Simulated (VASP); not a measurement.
Calculation: r2SCAN meta-GGA, VASP's PBE PAW potentials (set 64) (plane waves; VASP 6.6.1).

Input for VASP

File KPOINTS:
```
kpoints
0
gamma
 6 6 3
```

### INCAR
```
SYSTEM = MgI2
PREC = Accurate
ENCUT = 480
EDIFF = 1E-6
NELM = 100
ALGO = Normal
LREAL = .FALSE.
LASPH = .TRUE.
ISMEAR = 0
SIGMA = 0.05
METAGGA = R2SCAN
LMIXTAU = .TRUE.
LMAXMIX = 4
LWAVE = .FALSE.
LCHARG = .FALSE.
IBRION = 2
ISIF = 3
NSW = 60
EDIFFG = -0.02
```

### POSCAR
```
MgI2
1.0
  4.1500000000   0.0000000000   0.0000000000
 -2.0750000000   3.5940050000   0.0000000000
  0.0000000000   0.0000000000   6.8600000000
Mg I
1 2
Cart
  0.0000000000   0.0000000000   0.0000000000
 -0.0000020750   2.3960045313   1.6601200000
  2.0750020750   1.1980004687   5.1998800000
```

POTCAR, in this order: Mg I (PBE.64 set). Program: vasp_std.

Output

OUTCAR:
```
 ion  position               nearest neighbor table
   1  0.000  0.000  0.000-   2 2.91   3 2.91   2 2.91   3 2.91   3 2.91   2 2.91
   2  0.333  0.667  0.242-   1 2.91   1 2.91   1 2.91
   3  0.667  0.333  0.758-   1 2.91   1 2.91   1 2.91
  LATTYP: Found a hexagonal cell.
 ALAT       =     4.1500000000
 C/A-ratio  =     1.6530120482
 Subroutine PRICEL returns:
 Original cell was already a primitive cell.
 Subroutine GETGRP returns: Found 12 space group operations
The static configuration has the point symmetry D_3d.
The dynamic configuration has the point symmetry D_3d.
 Subroutine INISYM returns: Found 12 space group operations
 Subroutine IBZKPT returns following result:
 Found     17 irreducible k-points:

 Following reciprocal coordinates:
            Coordinates               Weight
  0.000000  0.000000  0.000000      1.000000
  0.166667  0.000000  0.000000      6.000000
  0.333333  0.000000  0.000000      6.000000
  0.500000  0.000000  0.000000      3.000000
  0.166667  0.166667  0.000000      6.000000
  0.333333  0.166667  0.000000     12.000000
  0.333333  0.333333  0.000000      2.000000
  0.000000  0.000000  0.333333      2.000000
  0.166667  0.000000  0.333333      6.000000
  0.000000  0.166667  0.333333      6.000000
  0.333333  0.000000  0.333333      6.000000
  0.000000  0.333333  0.333333      6.000000
  0.500000  0.000000  0.333333      6.000000
  0.166667  0.166667  0.333333     12.000000
  0.333333  0.166667  0.333333     12.000000
 -0.166667  0.500000  0.333333     12.000000
  0.333333  0.333333  0.333333      4.000000
   k-points           NKPTS =     17   k-points in BZ     NKDIM =     17   number of bands    NBANDS=     12
   number of dos      NEDOS =    301   number of ions     NIONS =      3
   total plane-waves  NPLWV =  45000
   dimension x,y,z NGX =    30 NGY =   30 NGZ =   50
   dimension x,y,z NGXF=    60 NGYF=   60 NGZF=  100
   ions per type =               1   2
   PREC   = accura    normal or accurate (medium, high low for compatibility)
   ISTART =      0    job   : 0-new  1-cont  2-samecut
   ICHARG =      2    charge: 1-file 2-atom 10-const
   ISPIN  =      1    spin polarized calculation?
   LNONCOLLINEAR =      F non collinear calculations
   LSORBIT =      F    spin-orbit coupling
   INIWAV =      1    electr: 0-lowe 1-rand  2-diag
   ENCUT  =  480.0 eV  35.28 Ry    5.94 a.u.   7.41  7.41 12.25*2*pi/ulx,y,z
   NELM   =    100;   NELMIN=  2; NELMDL= -5     # of ELM steps
   EDIFF  = 0.1E-05   stopping-criterion for ELM
   LREAL  =      F    real-space projection
   NLSPLINE    = F    spline interpolate recip. space projectors
   LMAXMIX     =    4 max onsite mixed and CHGCAR
   VOSKOWN=      0    Vosko Wilk Nusair interpolation
   EDIFFG = -.2E-01   stopping-criterion for IOM
   NSW    =     60    number of steps for IOM
   NBLOCK =      1;   KBLOCK =     60    inner block; outer block
   IBRION =      2    ionic relax: 0-MD 1-quasi-New 2-CG
   NFREE  =      1    steps in history (QN), initial steepest desc. (CG)
   ISIF   =      3    stress and relaxation
   ISYM   =      2    0-nonsym 1-usesym 2-fastsym
   TEIN   =    0.0    initial temperature
   TEBEG  =    0.0;   TEEND  =   0.0 temperature during run
   SMASS  =  -3.00    Nose mass-parameter (am)
   PSTRESS=    0.0 pullay stress
   NELECT =      16.0000    total number of electrons
   EFERMI =   0.00;   METHOD = LEGACY
   ISMEAR =     0;   SIGMA  =   0.05  broadening in eV -4-tet -1-fermi 0-gaus
   IALGO  =     38    algorithm
   LDIAG  =      T    sub-space diagonalisation (order eigenvalues)
   IMIX   =      4    mixing-type and parameters
     AMIX     =   0.40;   BMIX     =  1.00
     AMIX_MAG =   1.60;   BMIX_MAG =  1.00
     AMIN     =   0.10
...
```

**OSZICAR**
```
...
       N       E                     dE             d eps       ncg     rms          rms(c)
DAV:   1    -0.569273734166E+02   -0.68924E-05   -0.12670E-04   464   0.598E-02    0.150E-02
DAV:   2    -0.569273684503E+02    0.49663E-05   -0.69342E-06   412   0.169E-02    0.646E-03
DAV:   3    -0.569273674725E+02    0.97779E-06   -0.46112E-06   408   0.115E-02
   3 F= -.56927367E+02 E0= -.56927367E+02  d E =-.574871E-02
       N       E                     dE             d eps       ncg     rms          rms(c)
DAV:   1    -0.569284541251E+02   -0.10857E-02   -0.56297E-02   408   0.140E+00    0.120E-01
DAV:   2    -0.569285060458E+02   -0.51921E-04   -0.19679E-03   472   0.316E-01    0.708E-02
DAV:   3    -0.569285590434E+02   -0.52998E-04   -0.12139E-04   428   0.102E-01    0.418E-02
DAV:   4    -0.569285312987E+02    0.27745E-04   -0.65449E-05   472   0.507E-02    0.150E-02
DAV:   5    -0.569285291950E+02    0.21037E-05   -0.20818E-05   416   0.471E-02    0.133E-02
DAV:   6    -0.569285292387E+02   -0.43679E-07   -0.87398E-06   408   0.362E-02
   4 F= -.56928529E+02 E0= -.56928529E+02  d E =-.116177E-02
       N       E                     dE             d eps       ncg     rms          rms(c)
DAV:   1    -0.569302996342E+02   -0.17704E-02   -0.50503E-01   408   0.420E+00    0.366E-01
DAV:   2    -0.569310693373E+02   -0.76970E-03   -0.17775E-02   472   0.948E-01    0.212E-01
DAV:   3    -0.569314773919E+02   -0.40805E-03   -0.10619E-03   428   0.293E-01    0.127E-01
DAV:   4    -0.569312533330E+02    0.22406E-03   -0.59779E-04   472   0.152E-01    0.461E-02
DAV:   5    -0.569312035211E+02    0.49812E-04   -0.20403E-04   416   0.144E-01    0.413E-02
DAV:   6    -0.569312425905E+02   -0.39069E-04   -0.83093E-05   408   0.111E-01    0.986E-03
DAV:   7    -0.569312573890E+02   -0.14799E-04   -0.60916E-06   484   0.265E-02    0.299E-03
DAV:   8    -0.569312571218E+02    0.26720E-06   -0.38151E-06   412   0.246E-02
   5 F= -.56931257E+02 E0= -.56931257E+02  d E =-.388965E-02
       N       E                     dE             d eps       ncg     rms          rms(c)
DAV:   1    -0.569282336717E+02    0.30237E-02   -0.20134E+00   408   0.837E+00    0.754E-01
DAV:   2    -0.569328418585E+02   -0.46082E-02   -0.71828E-02   468   0.190E+00    0.436E-01
DAV:   3    -0.569342397165E+02   -0.13979E-02   -0.39979E-03   436   0.549E-01    0.263E-01
DAV:   4    -0.569333862540E+02    0.85346E-03   -0.24289E-03   460   0.304E-01    0.896E-02
DAV:   5    -0.569331433713E+02    0.24288E-03   -0.92143E-04   416   0.300E-01    0.820E-02
DAV:   6    -0.569333473209E+02   -0.20395E-03   -0.38242E-04   408   0.239E-01    0.207E-02
DAV:   7    -0.569334065317E+02   -0.59211E-04   -0.28065E-05   468   0.581E-02    0.498E-03
DAV:   8    -0.569334090149E+02   -0.24832E-05   -0.18379E-05   412   0.531E-02    0.270E-03
DAV:   9    -0.569334171419E+02   -0.81270E-05   -0.36421E-06   424   0.227E-02    0.200E-03
DAV:  10    -0.569334172683E+02   -0.12637E-06   -0.14429E-07   252   0.454E-03
   6 F= -.56933417E+02 E0= -.56933417E+02  d E =-.604980E-02
       N       E                     dE             d eps       ncg     rms          rms(c)
DAV:   1    -0.569386692267E+02   -0.52521E-02   -0.34882E-01   408   0.328E+00    0.358E-01
DAV:   2    -0.569364882280E+02    0.21810E-02   -0.81382E-03   480   0.706E-01    0.198E-01
DAV:   3    -0.569347908145E+02    0.16974E-02   -0.25058E-03   476   0.346E-01    0.865E-02
DAV:   4    -0.569347770853E+02    0.13729E-04   -0.76063E-04   428   0.236E-01    0.634E-02
DAV:   5    -0.569341480581E+02    0.62903E-03   -0.98100E-04   416   0.378E-01    0.347E-02
DAV:   6    -0.569347255059E+02   -0.57745E-03   -0.82372E-04   408   0.337E-01    0.103E-02
DAV:   7    -0.569347433508E+02   -0.17845E-04   -0.92403E-06   496   0.309E-02    0.677E-03
DAV:   8    -0.569347550046E+02   -0.11654E-04   -0.12491E-05   408   0.419E-02    0.120E-03
DAV:   9    -0.569347528862E+02    0.21184E-05   -0.86355E-07   320   0.116E-02    0.682E-04
DAV:  10    -0.569347545017E+02   -0.16156E-05   -0.26359E-07   244   0.595E-03    0.734E-04
DAV:  11    -0.569347535782E+02    0.92357E-06   -0.12978E-07   208   0.417E-03
   7 F= -.56934754E+02 E0= -.56934754E+02  d E =-.133631E-02
       N       E                     dE             d eps       ncg     rms          rms(c)
DAV:   1    -0.569372478779E+02   -0.24934E-02   -0.20068E-01   408   0.249E+00    0.272E-01
DAV:   2    -0.569360005190E+02    0.12474E-02   -0.46624E-03   480   0.534E-01    0.149E-01
DAV:   3    -0.569350201255E+02    0.98039E-03   -0.14417E-03   480   0.264E-01    0.657E-02
DAV:   4    -0.569350081725E+02    0.11953E-04   -0.45082E-04   424   0.182E-01    0.479E-02
DAV:   5    -0.569346495943E+02    0.35858E-03   -0.59299E-04   416   0.290E-01    0.262E-02
DAV:   6    -0.569349775644E+02   -0.32797E-03   -0.49427E-04   412   0.258E-01    0.786E-03
DAV:   7    -0.569349887051E+02   -0.11141E-04   -0.54679E-06   500   0.236E-02    0.518E-03
DAV:   8    -0.569349964596E+02   -0.77545E-05   -0.71088E-06   416   0.314E-02    0.873E-04
DAV:   9    -0.569349948754E+02    0.15842E-05   -0.43959E-07   324   0.827E-03    0.504E-04
DAV:  10    -0.569349960672E+02   -0.11918E-05   -0.15631E-07   228   0.465E-03    0.581E-04
DAV:  11    -0.569349953143E+02    0.75293E-06   -0.82514E-08   208   0.336E-03
   8 F= -.56934995E+02 E0= -.56934995E+02  d E =-.157805E-02
       N       E                     dE             d eps       ncg     rms          rms(c)
DAV:   1    -0.569350386440E+02   -0.42577E-04   -0.33566E-03   416   0.322E-01    0.351E-02
DAV:   2    -0.569350155712E+02    0.23073E-04   -0.77485E-05   476   0.690E-02    0.191E-02
DAV:   3    -0.569349999596E+02    0.15612E-04   -0.24875E-05   480   0.349E-02    0.853E-03
DAV:   4    -0.569349998143E+02    0.14523E-06   -0.73062E-06   428   0.234E-02
   9 F= -.56935000E+02 E0= -.56935000E+02  d E =-.158255E-02
       N       E                     dE             d eps       ncg     rms          rms(c)
DAV:   1    -0.569360516269E+02   -0.10517E-02   -0.11401E-01   412   0.197E+00    0.214E-01
DAV:   2    -0.569353316239E+02    0.72000E-03   -0.38752E-03   452   0.472E-01    0.111E-01
DAV:   3    -0.569349601023E+02    0.37152E-03   -0.10097E-03   444   0.233E-01    0.447E-02
DAV:   4    -0.569349866732E+02   -0.26571E-04   -0.15760E-04   444   0.110E-01    0.305E-02
DAV:   5    -0.569349409097E+02    0.45763E-04   -0.96472E-05   428   0.985E-02    0.297E-02
DAV:   6    -0.569349842166E+02   -0.43307E-04   -0.57598E-05   408   0.834E-02    0.371E-03
DAV:   7    -0.569349819242E+02    0.22924E-05   -0.59182E-06   448   0.300E-02    0.489E-03
DAV:   8    -0.569349844692E+02   -0.25450E-05   -0.53307E-06   416   0.269E-02    0.219E-03
DAV:   9    -0.569349847630E+02   -0.29383E-06   -0.82039E-07   296   0.113E-02
  10 F= -.56934985E+02 E0= -.56934985E+02  d E =0.150513E-04
       N       E                     dE             d eps       ncg     rms          rms(c)
DAV:   1    -0.569354217748E+02   -0.43731E-03   -0.28334E-02   412   0.979E-01    0.106E-01
DAV:   2    -0.569352419864E+02    0.17979E-03   -0.94715E-04   452   0.231E-01    0.569E-02
DAV:   3    -0.569351386000E+02    0.10339E-03   -0.26695E-04   432   0.122E-01    0.239E-02
DAV:   4    -0.569351428104E+02   -0.42104E-05   -0.51704E-05   436   0.664E-02    0.150E-02
DAV:   5    -0.569351340982E+02    0.87123E-05   -0.32994E-05   424   0.586E-02    0.168E-02
DAV:   6    -0.569351391074E+02   -0.50093E-05   -0.15220E-05   408   0.420E-02    0.245E-03
DAV:   7    -0.569351413851E+02   -0.22777E-05   -0.68566E-07   336   0.101E-02    0.207E-03
DAV:   8    -0.569351384165E+02    0.29686E-05   -0.66519E-07   268   0.920E-03    0.580E-04
DAV:   9    -0.569351407862E+02   -0.23697E-05   -0.18265E-07   204   0.482E-03    0.298E-04
DAV:  10    -0.569351405245E+02    0.26176E-06   -0.14608E-08   204   0.141E-03
  11 F= -.56935141E+02 E0= -.56935141E+02  d E =-.140710E-03
```

### OUTCAR
```
------------------------ aborting loop because EDIFF is reached ----------------------------------------
  FORCE on cell =-STRESS in cart. coord.  units (eV):
  Direction    XX          YY          ZZ          XY          YZ          ZX
  --------------------------------------------------------------------------------------
  Total        0.0168598      0.0168598     -0.0047446      0.0000000     -0.0000000     -0.0000000
  in kB        0.2494244      0.2494243     -0.0701918      0.0000000     -0.0000000     -0.0000000
  external PRESSURE =       0.1428857 kB  Pullay stress =       0.0000000 kB
  volume of cell :      108.30
      direct lattice vectors                 reciprocal lattice vectors
     4.179972700  0.000000000  0.000000000     0.239236012  0.138122993  0.000000000
    -2.089986350  3.619962111  0.000000000    -0.000000000  0.276245985 -0.000000000
    -0.000000000  0.000000000  7.157242897    -0.000000000 -0.000000000  0.139718606
 POSITION                                       TOTAL-FORCE (eV/Angst)
 -----------------------------------------------------------------------------------
      0.00000      0.00000      0.00000        -0.000000     -0.000000      0.000000
     -0.00000      2.41331      1.66546         0.000000      0.000000     -0.007365
      2.08999      1.20665      5.49178        -0.000000     -0.000000      0.007365
 -----------------------------------------------------------------------------------
    total drift:                                0.000000     -0.000000      0.000000
  FREE ENERGIE OF THE ION-ELECTRON SYSTEM (eV)
  ---------------------------------------------------
  free  energy   TOTEN  =       -56.9351405245 eV

  energy  without entropy=      -56.9351405245  energy(sigma->0) =      -56.93514052

 reached required accuracy - stopping structural energy minimisation
```
(Selected blocks of OUTCAR.)

**CONTCAR**
```
MgI2
   1.00000000000000
     4.1799727002697384    0.0000000000000000    0.0000000000000000
    -2.0899863501348692    3.6199621107977995    0.0000000000000000
    -0.0000000000000000    0.0000000000000000    7.1572428972767410
  Mg              I
     1     2
Direct
     0.0000000000000000    0.0000000000000000    0.0000000000000000
     0.3333330000000032    0.6666669999999968    0.2326957201062159
     0.6666669999999968    0.3333330000000032    0.7673042798937840
```

Energy and stress use the plane-wave basis of the starting cell.

The compound is MgI2 in the 1T layered structure. This run relaxes it. Symmetry was kept, so distortions that lower it aren't found.
